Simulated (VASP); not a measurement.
Level of theory: PBE GGA, VASP's PBE PAW potentials (set 64) (plane waves; VASP).

VASP ran on this input.

File KPOINTS:
```
Regular mesh
0
gamma
 5 5 1
0 0 0
```

**POSCAR**
```
K(100) slab
1
    5.2800000000     0.0000000000    -0.0000000000
    0.0000000000     5.2800000000    -0.0000000000
    0.0000000000    -0.0000000000    25.5600000000
K
4
Direct
  0.5000000000   0.0000000000   0.3450700000
  0.0000000000   0.5000000000   0.4483570000
  0.5000000000   0.0000000000   0.5516430000
  0.0000000000   0.5000000000   0.6549300000
```

**INCAR**
```
! general
SYSTEM=K(100) slab
PREC  =Normal
ENCUT =400
LREAL =.FALSE.
LASPH =.TRUE.

! electronic loop
EDIFF =1E-5
NELM  =100
NELMIN=4
ALGO  =Normal

! smearing
ISMEAR=1
SIGMA =0.1

! functional
GGA   =PE

! ions
IBRION=2
NSW   =50
ISIF  =2
EDIFFG=-0.03

! output
LWAVE =.TRUE.
LCHARG=.FALSE.

! other
LDIPOL=.TRUE.
IDIPOL=3
DIPOL =0.5 0.5 0.5
```

POTCAR, in this order: K_sv (PBE.64 set). Program: vasp_std.

The resulting files:

File OSZICAR:
```
       N       E                     dE             d eps       ncg     rms          rms(c)
DAV:   1     0.201685910752E+03    0.20169E+03   -0.13152E+04   368   0.929E+02
DAV:   2     0.197651346550E+02   -0.18192E+03   -0.18014E+03   338   0.269E+02
DAV:   3    -0.301202936106E+01   -0.22777E+02   -0.22720E+02   414   0.620E+01
DAV:   4    -0.390502548204E+01   -0.89300E+00   -0.89208E+00   360   0.165E+01
DAV:   5    -0.394388374414E+01   -0.38858E-01   -0.38858E-01   480   0.274E+00    0.433E+00
DAV:   6    -0.378658403123E+01    0.15730E+00   -0.43274E-01   306   0.172E+00    0.216E+00
DAV:   7    -0.375935924339E+01    0.27225E-01   -0.16761E-01   324   0.101E+00    0.490E-01
DAV:   8    -0.375718805914E+01    0.21712E-02   -0.19184E-02   354   0.598E-01    0.123E-01
DAV:   9    -0.375730748269E+01   -0.11942E-03   -0.11238E-03   326   0.153E-01    0.919E-02
DAV:  10    -0.375796853967E+01   -0.66106E-03   -0.14486E-03   300   0.170E-01    0.383E-02
DAV:  11    -0.375827877848E+01   -0.31024E-03   -0.51091E-04   338   0.846E-02    0.269E-02
DAV:  12    -0.375854648636E+01   -0.26771E-03   -0.22820E-04   240   0.510E-02    0.160E-02
DAV:  13    -0.375864106952E+01   -0.94583E-04   -0.89647E-05   228   0.316E-02    0.943E-03
DAV:  14    -0.375871094299E+01   -0.69873E-04   -0.53653E-05   204   0.229E-02    0.681E-03
DAV:  15    -0.375871877905E+01   -0.78361E-05   -0.38876E-06   234   0.781E-03
   1 F= -.37587188E+01 E0= -.37596763E+01  d E =-.375872E+01
```

**OUTCAR**
```
------------------------ aborting loop because EDIFF is reached ----------------------------------------
  FORCE on cell =-STRESS in cart. coord.  units (eV):
  Direction    XX          YY          ZZ          XY          YZ          ZX
  --------------------------------------------------------------------------------------
  Total       -0.5768713     -0.5768713      0.2027363      0.0000000      0.0000000     -0.0000000
  in kB       -1.2970624     -1.2970624      0.4558410      0.0000000      0.0000000     -0.0000000
  external PRESSURE =      -0.7127613 kB  Pullay stress =       0.0000000 kB
  volume of cell :      712.57
      direct lattice vectors                 reciprocal lattice vectors
     5.280000000  0.000000000  0.000000000     0.189393939  0.000000000  0.000000000
     0.000000000  5.280000000  0.000000000     0.000000000  0.189393939  0.000000000
     0.000000000  0.000000000 25.560000000     0.000000000  0.000000000  0.039123631
 POSITION                                       TOTAL-FORCE (eV/Angst)
 -----------------------------------------------------------------------------------
      2.64000      0.00000      8.81999         0.000000      0.000000     -0.024882
      0.00000      2.64000     11.46000        -0.000000      0.000000     -0.016155
      2.64000      0.00000     14.10000        -0.000000      0.000000      0.016155
      0.00000      2.64000     16.74001        -0.000000      0.000000      0.024882
 -----------------------------------------------------------------------------------
    total drift:                                0.000000      0.000000      0.000000
  FREE ENERGIE OF THE ION-ELECTRON SYSTEM (eV)
  ---------------------------------------------------
  free  energy   TOTEN  =        -3.7587187791 eV

  energy  without entropy=       -3.7615914374  energy(sigma->0) =       -3.75967633

 reached required accuracy - stopping structural energy minimisation
```
(Selected blocks of OUTCAR.)

The cell is a thin slab with vacuum, built from K (bcc): (100) face.
